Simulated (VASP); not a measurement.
CF4, in a box:

```xyz
5
Lattice="12.5430 0.0000 0.0000 0.0000 13.0430 0.0000 0.0000 0.0000 13.5430" Properties=species:S:1:pos:R:3 pbc="T T T"
C     6.2715    6.5715    6.7715
F     5.1534    6.1274    6.1711
F     6.0249    6.7863    8.0757
F     7.2438    5.6515    6.6448
F     6.6639    7.7208    6.1944
```

Base run:

| Property | Result |
| --- | --- |
| Program | VASP 6.6.1 |
| Functional | PBE |
| Potentials or basis | VASP PAW PBE potentials, release 64 (C, F) |
| Cutoff | 400 eV |
| k mesh | 1 × 1 × 1 |
| Occupations | gaussian, width 0.01 eV |
| Spin | no spin polarisation |

Its results: gap between the frontier levels 9.93 eV; largest force 0.004 eV/Å.

Problem. The run is repeated on the same cell with these changes: functional from PBE to RPBE. What comes out?

Solution. Gap between the frontier levels 9.77 eV; largest force 0.371 eV/Å.

Caveats: the PAW data sets were made with another functional, which shifts forces and pressure a little (some runs).

Wall-clock times with 5 atoms in the input: PBE single point, 55 s; RPBE single point, 71 s. They ran on one MPI rank of AMD EPYC 9R45 (Zen 5). Launch command: `mpirun -np 1 vasp_gam > vasp.out`. This isn't a like-for-like benchmark. The hosts were shared, so the times are rough.
